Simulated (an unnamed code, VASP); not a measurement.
# ZnSe in two plane-wave programs

Wanted: the spread between two codes on one cell, functional and k mesh. The cell is generated by rule, not measured, and may not be a known phase. Of the first pair: The structure shown is the start of the unnamed-code relaxation below; VASP solves that cell, so the two are compared at the walk's first step.

Main program and level: unnamed code; plane waves, with VASP 6.6.1 beside it; PBE.

### Step 1. The starting structure

The structure is trigonal, space group R3m (No. 160). The conventional cell has a = 4.002 Å, b = 4.002 Å, c = 10.039 Å, α = 90.00°, β = 90.00°, γ = 120.00°. Nearest to Zn lie 4 Se at 2.46 to 2.51 Å. Se has 4 Zn at 2.46 to 2.51 Å nearest. Farther neighbours and most contacts between anions are not listed.

Coordinates:

```cif
data_structure
_symmetry_space_group_name_H-M 'R3m:H'
_symmetry_Int_Tables_number 160
_cell_length_a 4.0020
_cell_length_b 4.0020
_cell_length_c 10.0394
_cell_angle_alpha 90.000
_cell_angle_beta 90.000
_cell_angle_gamma 120.000
_cell_volume 139.25
loop_
_atom_site_label
_atom_site_type_symbol
_atom_site_symmetry_multiplicity
_atom_site_Wyckoff_symbol
_atom_site_fract_x
_atom_site_fract_y
_atom_site_fract_z
_atom_site_occupancy
Zn1 Zn 3 a 0.00000 0.00000 0.00000 1
Se1 Se 3 a 0.00000 0.00000 0.25000 1
```

### Step 2. The unnamed code: relaxation, PBE

The unnamed code runs on its default PAW (the set named soft_2) files.

The two programs are compared at the cell with which this relaxation starts, whose forces are those of its first step.

The input, input.yaml:

```yaml
crystal:
  lattice:
    - [4.002, 0.0, 0.0]
    - [-2.001, 3.4658336659, 0.0]
    - [0.0, 0.0, 10.0393512148]
  atoms:
    - { symbol: Zn, position: [0.0, 0.0, 0.0] }
    - { symbol: Se, position: [0.0, 0.0, 0.25] }
    - { symbol: Zn, position: [0.3333333333, 0.6666666667, 0.3333333333] }
    - { symbol: Se, position: [0.3333333333, 0.6666666667, 0.5833333333] }
    - { symbol: Zn, position: [0.6666666667, 0.3333333333, 0.6666666667] }
    - { symbol: Se, position: [0.6666666667, 0.3333333333, 0.9166666667] }
kpoints:
  mp_grid: { grid: [8, 8, 4] }
scf:
  occupations: { method: fixed }
  max_iter: 120
hamiltonian:
  xc: pbe
output: {}
relax:
  f_tol: 0.01
  max_steps: 40
  cell: { fix: [a, b, angles] }
```

The run is started by

```bash
dft run input.yaml --threads 4 --pin off --max-ram 10240MiB --backend cpu --events-out ev --progress --plain --runs-dir out
```

Numbers of over 12 decimals in the logs are rounded to 6 here.

What it wrote:

```text
Engine: dft, x86_64-unknown-linux-gnu
Pseudopotentials: kind: paw
Pseudopotential: Zn, paw, valence charge 12, recommended cutoff 420 eV (normal), Zn.paw
Pseudopotential: Se, paw, valence charge 16, recommended cutoff 420 eV (normal), Se.paw
Functional definition: PBE
  parameter kappa = 0.804
  parameter beta = 0.066725
  exchange = pbe_x(kappa = kappa, mu = beta*pi^2/3)
  correlation = pbe_c(beta = beta)
Crystal: 6 atoms, lattice volume = 139.248 Å³
Basis set: ecut = 420 eV, 2757 PW (Γ), exchange–correlation on 54×54×144 points (8 copies of the dense FFT grid, shifted against one another)
Bands: 51, of which v1, the nominal top of the filled ones, is band 42 counted from 1 (41 counted from 0)
Symmetry: 18 space group operations
Space group: R3m (ITA 160), of the structure as read, at distance tolerance 5.2e-5 Å
k-points: 35 of 256 (time reversal used)
Non-local potential: Zn, projectors of the file, l = 0: 2, l = 1: 2, l = 2: 3, l = 3: 1
Non-local potential: Se, projectors of the file, l = 0: 2, l = 1: 2, l = 2: 3, l = 3: 1
PAW form: soft (Blöchl's): semilocal exchange-correlation on the pseudo side does not see the compensation charge
PAW one-centre angular grid: Zn, 590 points (default); XC on 64 Gauss nodes
PAW one-centre angular grid: Se, 590 points (default); XC on 64 Gauss nodes
Initial density: superposition of atomic densities (neutral atoms: chi_scale 0, normalization atom), corrected by the library's trained network
Initial wavefunctions: pseudopotential atomic-orbital guess
Functional: x = pbe(κ = 0.804, μ = 0.219515), c = pbe(β = 0.066725)
SCF iter   1: F=—  HF=-26368.587449 eV  |F-HF|=—  |Δ(HF+E_count)|=         —  Δρ=8.02e-4  dr2=1.41e-3  ethr=1.77e-3  ⟨swp⟩=5.1  Hψ=6150  notcnv=0  defer=222
preconditioner: auto → Resta (q_TF=auto, 2.508 Å⁻¹)  ε∞=5.4  [insulator: Δε(μ)=1.171 eV  Ē_g=11.061 eV  n_scr=38 (ndim 8)  ℏωp=23.1 eV  f_vac=0.126  ε∞_Penn≈5.4]
SCF iter   2: F=—  HF=-26368.587137 eV  |F-HF|=—  |Δ(HF+E_count)|=   3.11e-4  Δρ=4.87e-4  dr2=5.03e-4  ethr=1.68e-6  ⟨swp⟩=2.0  Hψ=3282  notcnv=0  defer=240
SCF iter   3: F=—  HF=-26368.587206 eV  |F-HF|=—  |Δ(HF+E_count)|=   6.83e-5  Δρ=3.52e-4  dr2=8.22e-5  ethr=5.99e-7  ⟨swp⟩=2.0  Hψ=2679  notcnv=0  defer=205
automatic band count: iteration 3 solves 50 bands in place of 51: the levels show a gap, and the empty bands left out lie too high to hold charge; the band table lists the bands solved (type scf.n_extra_bands for more)
SCF iter   4: F=—  HF=-26368.587147 eV  |F-HF|=—  |Δ(HF+E_count)|=   5.87e-5  Δρ=9.90e-5  dr2=1.30e-5  ethr=9.78e-8  ⟨swp⟩=2.0  Hψ=2499  notcnv=0  defer=110
SCF iter   5: F=—  HF=-26368.587170 eV  |F-HF|=—  |Δ(HF+E_count)|=   2.26e-5  Δρ=5.39e-5  dr2=8.45e-6  ethr=1.55e-8  ⟨swp⟩=2.0  Hψ=3129  notcnv=0  defer=114
SCF iter   6: F=—  HF=-26368.587167 eV  |F-HF|=—  |Δ(HF+E_count)|=   2.77e-6  Δρ=2.49e-5  dr2=1.85e-6  ethr=1.01e-8  ⟨swp⟩=2.0  Hψ=3129  notcnv=0  defer=116
SCF iter   7: F=-26368.587168 eV  HF=-26368.587168 eV  |F-HF|=1.45e-7  |Δ(HF+E_count)|=   1.26e-6  Δρ=6.41e-6  dr2=9.67e-8  ethr=1.19e-10  ⟨swp⟩=3.5  Hψ=7546  notcnv=0
SCF 1 converged in 7 iterations: F = -26368.587168 eV  dr2 = 9.67e-8
  greatest PAW one-centre occupation: 1.000 electrons in one spin orbital (limit 2), on the Se atom at site 5 (counted from 0), in its partial waves of l = 2
relax step   1: F+E_penalty+E_count = -26368.58716832 eV  Δ(F+E_penalty+E_count) = +0.000e0 eV  max|allowed force component| = 1.246e-1 eV/Å  Δτ_max = 0.0000 Å  P = +0.919 GPa  Ω = 139.248 Å³  fix = [a, b, alpha, beta, gamma]  reactions: a +1.755, b +1.755 GPa  (7 SCF iters, dr2 threshold 1.00e-7 eV, accepted)
[...]
relax step   2: F+E_penalty+E_count = -26368.59128167 eV  Δ(F+E_penalty+E_count) = -4.113e-3 eV  max|allowed force component| = 6.795e-2 eV/Å  Δτ_max = 0.0050 Å  P = +1.029 GPa  Ω = 138.918 Å³  energy of the carried Pulay correction = +1.081e-4 eV  fix = [a, b, alpha, beta, gamma]  reactions: a +1.705, b +1.705 GPa  (5 SCF iters, dr2 threshold 6.00e-7 eV, accepted)
[...]
relax step   3: F+E_penalty+E_count = -26368.59273196 eV  Δ(F+E_penalty+E_count) = -1.450e-3 eV  max|allowed force component| = 7.152e-3 eV/Å  Δτ_max = 0.0072 Å  P = +1.041 GPa  Ω = 138.831 Å³  energy of the carried Pulay correction = +1.368e-4 eV  fix = [a, b, alpha, beta, gamma]  reactions: a +1.562, b +1.562 GPa  (5 SCF iters, dr2 threshold 2.89e-7 eV, accepted)
[...]
relax step   4: F+E_penalty+E_count = -26368.59260503 eV  Δ(F+E_penalty+E_count) = +1.269e-4 eV  max|allowed force component| = 7.194e-3 eV/Å  Δτ_max = 0.0000 Å  P = +1.040 GPa  Ω = 138.831 Å³  fix = [a, b, alpha, beta, gamma]  reactions: a +1.562, b +1.562 GPa  stress off target by 2.82e-3 GPa on what of the cell is left free  SCF on the basis re-selected at this cell (its energy is not comparable with the rows above)  (6 SCF iters)
basis re-selected at this cell: Δ(F+E_penalty+E_count) = +1.269e-4 eV, ΔP = -0.000 GPa vs the last step (what re-selecting the basis moved, of the pressure what is left beyond the Pulay correction that the steps carried, after the strain that the cell walked since its last selection, with what the two solves' SCF thresholds leave and, on support functions, any second-order correction that the steps lacked; it is no m [...]
SCF converged after 6 iterations
Free energy (F): -26368.592605 eV
Harris-Foulkes:  -26368.592605 eV  (|F-HF|=1.46e-11)
Internal energy: -26368.592605 eV  (E = F + TS)
E sigma→0 (E₀):  -26368.592605 eV
Fermi energy:    6.593391 eV
--- Per-component energies (eV) ---
  E_band       = -1159.390175
  E_kinetic    = 749.222170
  E_local      = -13246.866546  (includes V_loc(G=0)·N_el)
  E_nonlocal   = 55.562405
  E_hartree    = 6134.050015
  E_xc         = -723.822655
  E_vxc        = -449.951890  (∫ρ·V_xc dr)
  E_paw        = -11218.643739  (= ΣΔE_a)
  E_vpaw       = -535.453604  (= ΣTr[D̂ρ^β])
  E_aug_tail   = -0.002729  (compensation charges beyond the density's cutoff)
  E_ewald      = -8118.091527
  E_smearing   = -0.000000  (= −TS)
  E_closure    = -0.000000  (closes the sum)
  Σ components = -26368.592605   (vs F -26368.592605, Δ=0.00e0)
--- Forces (eV/Å), atoms counted from 1 ---
  atom   1  Zn    -0.00000000     0.00000000    -0.00719433
  atom   2  Se     0.00000000    -0.00000000     0.00719431
  atom   3  Zn     0.00000000     0.00000000    -0.00719433
  atom   4  Se     0.00000000    -0.00000000     0.00719431
  atom   5  Zn     0.00000000     0.00000000    -0.00719433
  atom   6  Se     0.00000000    -0.00000000     0.00719431
  max |Σ_I F_I| component: 7.29e-8 eV/Å
--- Stress (GPa, compression-positive) ---
        1.562148      -0.000000       0.000000
        0.000000       1.562148       0.000000
        0.000000       0.000000      -0.002817
  P = ⅓ Tr σ = 1.0405 GPa (10.405 kbar)
--- Relaxed structure (3 steps of the walk, 3 accepted, 1 SCFs on fresh bases) ---
  F+E_penalty+E_count = -26368.59260503 eV   max|allowed force component| = 7.194e-3 eV/Å   (the final SCF, on the basis selected at the relaxed cell)
  cell:  # Å, volume = 138.8308 Å³
    - [4.002000, 0, 0]
    - [-2.001000, 3.465834, 0]
    - [0, 0, 10.009235]
  atoms:
    - { symbol: Zn, position: [4.561982882094117e-19, 1.3034236805983235e-19, 0.0012159] }
    - { symbol: Se, position: [-4.5619828820941165e-19, -1.303423680598323e-19, 0.248784] }
    - { symbol: Zn, position: [0.333333, 0.666667, 0.334549] }
    - { symbol: Se, position: [0.333333, 0.666667, 0.582117] }
    - { symbol: Zn, position: [0.666667, 0.333333, 0.667883] }
    - { symbol: Se, position: [0.666667, 0.333333, 0.915451] }
```

Elapsed: 17 s, on 4 threads of AMD EPYC 7R43 (Zen 3), shared host; peak memory 0.6 GiB.

The column dr2 measures how far the density is from self-consistency, as an energy; F and HF (Harris–Foulkes) agree once it is small.

### Step 3. VASP: single point, PBE, start cell, pair 1

The same cell, functional and mesh now go to VASP, with its own data sets.

Lines of VASP's logs that name or quote its potential files are left out.

The input, INCAR:

```
SYSTEM = ZnSe
PREC = Accurate
ENCUT = 400
EDIFF = 1E-06
NELM = 120
ISMEAR = 0
SIGMA = 0.01
LREAL = .FALSE.
ALGO = Normal
GGA = PE
NBANDS = 33
LORBIT = 11
LWAVE = .FALSE.
LCHARG = .FALSE.
ISIF = 2
LASPH = .TRUE.
GGA_COMPAT = .FALSE.
EFERMI = MIDGAP
KPAR = 2
```

The input, POSCAR:

```
ZnSe
1.0
    4.0020000000      0.0000000000      0.0000000000
   -2.0010000000      3.4658340000      0.0000000000
    0.0000000000      0.0000000000     10.0393510000
Zn Se
3 3
Direct
    1.0000000000      0.0000000000      0.0000000000
    0.3333333333      0.6666666667      0.3333333333
    0.6666666667      0.3333333333      0.6666666667
    1.0000000000      0.0000000000      0.2500000249
    0.3333333333      0.6666666667      0.5833333582
    0.6666666667      0.3333333333      0.9166666916
```

The input, KPOINTS:

```
Automatic mesh
0
Gamma
8 8 4
0 0 0
```

PAW data sets: Zn and Se (PBE family, release 64).

The run is started by

```bash
mpirun -np 2 vasp_std
```

What it wrote:

```text
[banner, memory and clock lines left out]
running    2 mpi-ranks, on    1 nodes
 distrk:  each k-point on    1 cores,    2 groups
 distr:  one band on    1 cores,    1 groups

 POSCAR found type information on POSCAR ZnSe
 POSCAR found :  2 types and       6 ions
 LDA part: xc-table for (Slater+PW92), standard interpolation
 POSCAR, INCAR and KPOINTS ok, starting setup
 FFT: planning ... GRIDC
 FFT: planning ... GRID_SOFT
 FFT: planning ... GRID
 WAVECAR not read
 entering main loop
       N       E                     dE             d eps       ncg     rms          rms(c)
DAV:   1     0.342681766177E+03    0.34268E+03   -0.21920E+04  2310   0.156E+03
DAV:   2     0.156840170828E+02   -0.32700E+03   -0.31883E+03  2433   0.352E+02
DAV:   3    -0.181534382365E+02   -0.33837E+02   -0.33606E+02  2734   0.117E+02
DAV:   4    -0.189305123028E+02   -0.77707E+00   -0.77597E+00  2647   0.180E+01
DAV:   5    -0.189374707435E+02   -0.69584E-02   -0.69554E-02  2839   0.163E+00    0.798E+00
DAV:   6    -0.180801916916E+02    0.85728E+00   -0.21971E+00  3187   0.339E+01    0.616E+00
DAV:   7    -0.180719845957E+02    0.82071E-02   -0.15209E+00  2475   0.615E+00    0.218E+00
DAV:   8    -0.180680674181E+02    0.39172E-02   -0.50841E-02  2791   0.267E+00    0.646E-01
DAV:   9    -0.180680898828E+02   -0.22465E-04   -0.13706E-02  3017   0.158E+00    0.136E-01
DAV:  10    -0.180681838614E+02   -0.93979E-04   -0.11329E-03  2589   0.447E-01    0.765E-02
DAV:  11    -0.180684074366E+02   -0.22358E-03   -0.42517E-04  2428   0.110E-01    0.176E-02
DAV:  12    -0.180684159781E+02   -0.85415E-05   -0.26917E-05  3071   0.862E-02    0.685E-03
DAV:  13    -0.180684193587E+02   -0.33806E-05   -0.12123E-05  2408   0.267E-02    0.335E-03
DAV:  14    -0.180684189188E+02    0.43984E-06   -0.10759E-06  1957   0.736E-03
   1 F= -.18068419E+02 E0= -.18068419E+02  d E =0.000000E+00
```

(Part 1 of 2 ends here.)

[Lines on the potential files, build, host, timing and source positions are cut from VASP's logs without a mark.]

[Logs are printed without paths, hosts, clocks, repeated set-up lines and the standing remarks that a program may print on its own settings, such as how far it seeks lower states.]

[Hosts, paths, dates, database ids (printed as entryN), source tags and the programs' standing remarks are cut or masked in the printed files.]

[VASP runs that did not converge can be left out without a line of their own.]
